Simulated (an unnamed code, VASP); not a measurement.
## Zr2CO2 (Zr2CO2 MXene bilayer, AA): VASP beside the unnamed code

Wanted: the spread between two codes on one cell, functional and k mesh. Of the first pair: The structure shown is the start of the unnamed-code relaxation below; VASP solves that cell, so the two are compared at the walk's first step.

Method: plane waves, with VASP 6.6.1 beside it; LDA, in the unnamed code.

## Step 1: Set-up

The cell holds 10 atoms: 4 O, 4 Zr and 2 C. Its edges and angles: a = 3.289 Å, b = 3.289 Å, c = 56.606 Å, α = 90.0°, β = 90.0°, γ = 120.0°. Vacuum lies along c.

## Step 2: unnamed code: relaxation, LDA

The unnamed code runs on its default PAW (the set named soft_2) files.

The two programs are compared at the cell with which this relaxation starts, whose forces are those of its first step.

File input.yaml:

```yaml
crystal:
  lattice:
    - [3.289, 0.0, 0.0]
    - [-1.6445, 2.848357553, 0.0]
    - [0.0, 0.0, 56.6058935935]
  atoms:
    - { symbol: O, position: [0.3333333333, 0.6666666667, 0.3868855098] }
    - { symbol: Zr, position: [0.6666666667, 0.3333333333, 0.4077088119] }
    - { symbol: C, position: [0.0, 0.0, 0.4306349013] }
    - { symbol: Zr, position: [0.3333333333, 0.6666666667, 0.4535609906] }
    - { symbol: O, position: [0.6666666667, 0.3333333333, 0.4743842927] }
    - { symbol: O, position: [0.3333333333, 0.6666666667, 0.5256157073] }
    - { symbol: Zr, position: [0.6666666667, 0.3333333333, 0.5464390094] }
    - { symbol: C, position: [0.0, 0.0, 0.5693650987] }
    - { symbol: Zr, position: [0.3333333333, 0.6666666667, 0.5922911881] }
    - { symbol: O, position: [0.6666666667, 0.3333333333, 0.6131144902] }
  periodic: [true, true, false]
kpoints:
  mp_grid: { grid: [12, 12, 1] }
hamiltonian:
  xc: lda
scf:
  occupations: { method: fermi_dirac, width: 0.05 }
  convergence: { dr2_threshold: 1.0e-09 }
relax:
  f_tol: 0.004
  max_steps: 90
  cell: {}
output:
  write_potential: true
  write_density: true
  volumetric_format: npy
```

Started as:

```sh
dft run input.yaml --threads 4 --pin off --max-ram 6144MiB --backend cpu --events-out ev --progress --plain --runs-dir out
```

Numbers of over 12 decimals in the logs are rounded to 6 here.

Output:

```text
Warning: relax.cell: scf.convergence.dr2_threshold = 1e-9 eV is looser than the 1.92267470491e-10 eV advised for a relaxation that steers and ends on the stress (1e-10 eV for each atom of the cell: 10, times the square of relax.cell.stress_2d_tol = 0.05 N/m over 22.8 Å (the atoms' height at the walk's start and 5 Å past either face), 2.192e-2 GPa, over a crystal's default 0.05). What an SCF threshold leaves in a stress goes as its square root, and in the free energy as the threshold itself, and one threshold admits the most on a small cell: [figures from the program's tests cut] Set scf.convergence.dr2_threshold to 1.92267470491e-10 eV or tighter. [rest of the remark cut]
Engine: dft, x86_64-unknown-linux-gnu
Pseudopotentials: kind: paw
Pseudopotential: O, paw, valence charge 6, recommended cutoff 420 eV (normal), O.paw
Pseudopotential: Zr, paw, valence charge 12, recommended cutoff 420 eV (normal), Zr.paw
Pseudopotential: C, paw, valence charge 4, recommended cutoff 420 eV (normal), C.paw
Functional definition: SPW92
  exchange = slater_x
  correlation = pw_c
Crystal: 10 atoms, lattice volume = 530.298 Å³
Basis set: ecut = 420 eV, 10533 PW (Γ)
Bands: 50, of which v1, the nominal top of the filled ones, is band 40 counted from 1 (39 counted from 0)
Symmetry: 12 space group operations
Space group: P-3m1 (ITA 164), of the structure as read, at distance tolerance 8.1e-5 Å
k-points: 19 of 144
Non-local potential: O, projectors of the file, l = 0: 2, l = 1: 2, l = 2: 1
Non-local potential: Zr, projectors of the file, l = 0: 3, l = 1: 2, l = 2: 2, l = 3: 2
Non-local potential: C, projectors of the file, l = 0: 2, l = 1: 2, l = 2: 1
PAW form: soft (Blöchl's): semilocal exchange-correlation on the pseudo side does not see the compensation charge
PAW frozen core: O, regenerated for the run's functional, and the local potential with it (the file was generated under x = pbe(κ = 0.804, μ = 0.219515), c = pbe(β = 0.066725))
PAW frozen core: Zr, regenerated for the run's functional, and the local potential with it (the file was generated under x = pbe(κ = 0.804, μ = 0.219515), c = pbe(β = 0.066725))
PAW frozen core: C, regenerated for the run's functional, and the local potential with it (the file was generated under x = pbe(κ = 0.804, μ = 0.219515), c = pbe(β = 0.066725))
PAW one-centre angular grid: O, 110 points (default); XC on 64 Gauss nodes
PAW one-centre angular grid: Zr, 590 points (default); XC on 64 Gauss nodes
PAW one-centre angular grid: C, 110 points (default); XC on 64 Gauss nodes
Initial density: superposition of atomic densities (neutral atoms: chi_scale 0, normalization atom), corrected by the library's trained network
Initial wavefunctions: pseudopotential atomic-orbital guess
Functional: x = slater, c = lda
SCF iter   1: F=—  HF=-19027.082920 eV  |F-HF|=—  |Δ(HF+E_count)|=         —  Δρ=6.38e-3  dr2=2.06e-1  ethr=1.77e-3  ⟨swp⟩=10.5  Hψ=5994  notcnv=0  defer=29
preconditioner: auto → Resta (q_TF=auto, 1.991 Å⁻¹)  ε∞=2.6  [insulator: Δε(μ)=0.594 eV  Ē_g=8.782 eV  σ=0.050 eV  W_gap=0.99  n_scr=34 (ndim 8)  ℏωp=11.2 eV  f_vac=0.726  D(μ)=0.01/eV (n_scr^D=0)  ε∞_Penn≈2.6  vacuum switching on, ρ_ref=5.6e-3 e/Å³]
SCF iter   2: F=—  HF=-19027.076925 eV  |F-HF|=—  |Δ(HF+E_count)|=   5.99e-3  Δρ=5.39e-3  dr2=2.22e-1  ethr=2.58e-4  ⟨swp⟩=3.1  Hψ=2040  notcnv=0  defer=74
SCF iter   3: F=—  HF=-19027.045375 eV  |F-HF|=—  |Δ(HF+E_count)|=   3.16e-2  Δρ=1.55e-3  dr2=8.49e-3  ethr=2.58e-4  ⟨swp⟩=2.4  Hψ=1538  notcnv=0  defer=74
SCF iter   4: F=—  HF=-19027.044437 eV  |F-HF|=—  |Δ(HF+E_count)|=   9.38e-4  Δρ=3.97e-4  dr2=2.39e-3  ethr=1.06e-5  ⟨swp⟩=3.5  Hψ=2089  notcnv=0  defer=74
SCF iter   5: F=—  HF=-19027.044357 eV  |F-HF|=—  |Δ(HF+E_count)|=   7.95e-5  Δρ=2.74e-4  dr2=1.26e-3  ethr=2.98e-6  ⟨swp⟩=2.8  Hψ=1520  notcnv=0  defer=74
SCF iter   6: F=—  HF=-19027.044304 eV  |F-HF|=—  |Δ(HF+E_count)|=   5.33e-5  Δρ=1.33e-4  dr2=1.25e-4  ethr=1.58e-6  ⟨swp⟩=2.9  Hψ=1338  notcnv=0  defer=74
SCF iter   7: F=—  HF=-19027.044306 eV  |F-HF|=—  |Δ(HF+E_count)|=   1.86e-6  Δρ=4.68e-5  dr2=1.44e-5  ethr=1.57e-7  ⟨swp⟩=3.6  Hψ=1985  notcnv=0  defer=74
SCF iter   8: F=—  HF=-19027.044309 eV  |F-HF|=—  |Δ(HF+E_count)|=   3.11e-6  Δρ=2.14e-5  dr2=2.84e-6  ethr=1.81e-8  ⟨swp⟩=2.8  Hψ=1565  notcnv=0  defer=74
[...]
SCF iter   2: F=—  HF=-19029.865992 eV  |F-HF|=—  |Δ(HF+E_count)|=   2.20e-4  Δρ=7.85e-6  dr2=1.15e-8  ethr=4.07e-11  ⟨swp⟩=5.4  Hψ=3505  notcnv=0
SCF iter   3: F=—  HF=-19029.866087 eV  |F-HF|=—  |Δ(HF+E_count)|=   9.47e-5  Δρ=3.15e-6  dr2=1.10e-8  ethr=1.44e-11  ⟨swp⟩=3.7  Hψ=1825  notcnv=0
SCF iter   4: F=—  HF=-19029.866124 eV  |F-HF|=—  |Δ(HF+E_count)|=   3.68e-5  Δρ=5.76e-7  dr2=8.57e-9  ethr=1.38e-11  ⟨swp⟩=2.6  Hψ=1535  notcnv=0
SCF iter   5: F=-19029.866126 eV  HF=-19029.866126 eV  |F-HF|=3.06e-7  |Δ(HF+E_count)|=   1.80e-6  Δρ=1.40e-7  dr2=5.46e-11  ethr=1.25e-12  ⟨swp⟩=16.0  Hψ=8585  notcnv=0
SCF 17 converged in 5 iterations: F = -19029.866126 eV  dr2 = 5.46e-11
relax step  17: F+E_penalty+E_count = -19029.86612601 eV  Δ(F+E_penalty+E_count) = -2.201e-4 eV  max|allowed force component| = 2.351e-3 eV/Å  Δτ_max = 0.0000 Å  P = +0.009 N/m  Ω = 538.093 Å³  fix = [c, alpha, beta]  reactions: c +0.000 N/m  stress off target by 9.37e-3 N/m on what of the cell is left free  SCF on the basis re-selected at this cell (its energy is not comparable with the rows above)  (5 SCF iters)
basis re-selected at this cell: Δ(F+E_penalty+E_count) = -2.201e-4 eV, ΔP = +0.002 N/m vs the last step (what re-selecting the basis moved, of the pressure what is left beyond the Pulay correction that the steps carried, after the strain that the cell walked since its last selection, with what the two solves' SCF thresholds leave and, on support functions, any second-order correction that the steps lacked; it is no m [...]
WARN: The output density's exchange-correlation potential varies sharply where the density is thin. Do not read a vacuum level from v_tot or v_xc, or from such a field of the output density. On a cell that repeats whose density bears no net charge and no dipole along the vacuum's axis use v_es (v_loc + v_h of the components); under efield.dipole_correction with no amplitude use v_es + v_field, which holds any externa [...]
SCF converged after 5 iterations
Free energy (F): -19029.866126 eV
Harris-Foulkes:  -19029.866126 eV  (|F-HF|=3.06e-7)
Internal energy: -19029.866111 eV  (E = F + TS)
E sigma→0 (E₀):  -19029.866118 eV
Entropy (-TS):   -0.000015 eV (-0.002 meV/atom)
Fermi energy:    -5.058084 eV
--- Per-component energies (eV) ---
  E_band       = -1780.011063
  E_kinetic    = 2224.530457
  E_local      = -625489.584441  (includes V_loc(G=0)·N_el)
  E_nonlocal   = 577.970374
  E_hartree    = 311331.499681
  E_xc         = -1036.400179
  E_vxc        = -1265.767574  (∫ρ·V_xc dr)
  E_paw        = -12164.127993  (= ΣΔE_a)
  E_vpaw       = -490.170993  (= ΣTr[D̂ρ^β])
  E_aug_tail   = 0.010120  (compensation charges beyond the density's cutoff)
  E_ewald      = 305524.240915
  E_core_change = 1.994955  (= ΣΔE_core)
  E_smearing   = -0.000015  (= −TS)
  E_closure    = 0.000000  (closes the sum)
  Σ components = -19029.866126   (vs F -19029.866126, Δ=0.00e0)
--- Forces (eV/Å), atoms counted from 1 ---
  atom   1  O     -0.00000000     0.00000000     0.00074140
  atom   2  Zr     0.00000000     0.00000000     0.00080967
  atom   3  C      0.00000000     0.00000000     0.00104401
  atom   4  Zr     0.00000000    -0.00000000    -0.00209033
  atom   5  O     -0.00000000    -0.00000000    -0.00235084
  atom   6  O      0.00000000     0.00000000     0.00235084
  atom   7  Zr     0.00000000     0.00000000     0.00209033
  atom   8  C      0.00000000    -0.00000000    -0.00104401
  atom   9  Zr     0.00000000    -0.00000000    -0.00080967
  atom  10  O      0.00000000    -0.00000000    -0.00074140
  max |Σ_I F_I| component: 9.25e-18 eV/Å
--- 2D stress c σ (N/m, compression-positive) ---
        0.009373       0.000000      -0.000000
        0.000000       0.009373       0.000000
       -0.000000       0.000000       0.000000
  P = ½ c Tr σ = 0.0094 N/m
--- Band table (eV; the first three rows and the last of 19) ---
  k-point 0: bands = [... 36 lower, -5.4816, -5.4816, -5.4583, -5.4583, -3.8067, -3.8067, -3.5917, -3.5917, ... 6 higher]
  k-point 1: bands = [... 36 lower, -5.9630, -5.8462, -5.8369, -5.6368, -3.6981, -3.6409, -3.5158, -3.2004, ... 6 higher]
  k-point 2: bands = [... 36 lower, -6.3669, -6.2904, -6.2145, -6.0777, -3.9773, -3.8252, -2.9668, -2.8431, ... 6 higher]
  k-point 18: bands = [... 36 lower, -7.7260, -7.6761, -7.5519, -7.5519, -3.6175, -3.4319, -2.5292, -2.5292, ... 6 higher]
  the weakly bound empty levels are not read free of the cell's end (no_gap_told)
--- Relaxed structure (15 steps of the walk, 13 accepted, 2 SCFs on fresh bases) ---
  F+E_penalty+E_count = -19029.86612601 eV   max|allowed force component| = 2.351e-3 eV/Å   (the final SCF, on the basis selected at the relaxed cell)
  cell:  # Å, volume = 538.0928 Å³
    - [3.313084, 0, 0]
    - [-1.656542, 2.869215, 0]
    - [0, 0, 56.6058935935]
  atoms:
    - { symbol: O, position: [0.333333, 0.666667, 0.407855] }
    - { symbol: Zr, position: [0.666667, 0.333333, 0.423221] }
    - { symbol: C, position: [1.074082538595902e-17, 0, 0.447499] }
    - { symbol: Zr, position: [0.333333, 0.666667, 0.471806] }
    - { symbol: O, position: [0.666667, 0.333333, 0.486379] }
    - { symbol: O, position: [0.333333, 0.666667, 0.513621] }
    - { symbol: Zr, position: [0.666667, 0.333333, 0.528194] }
    - { symbol: C, position: [-1.074082538595901e-17, 0, 0.552501] }
    - { symbol: Zr, position: [0.333333, 0.666667, 0.576779] }
    - { symbol: O, position: [0.666667, 0.333333, 0.592145] }
```

Wall time 2 min (4 threads of AMD EPYC 9R14 (Zen 4), shared host); peak memory 1.4 GiB.

In the SCF lines HF is the Harris–Foulkes energy and dr2 the Hartree energy of the density residual, in eV; the loop may stop once dr2 is under the threshold and the program's other checks hold. Hψ counts applications of the Hamiltonian.

(Part 1 of 2 ends here.)

[Lines on the potential files, build, host, timing and source positions are cut from VASP's logs without a mark.]

[Logs are printed without paths, hosts, clocks, repeated set-up lines and the standing remarks that a program may print on its own settings, such as how far it seeks lower states.]

[Hosts, paths, dates, database ids (printed as entryN), source tags and the programs' standing remarks are cut or masked in the printed files.]

[VASP runs that did not converge can be left out without a line of their own.]
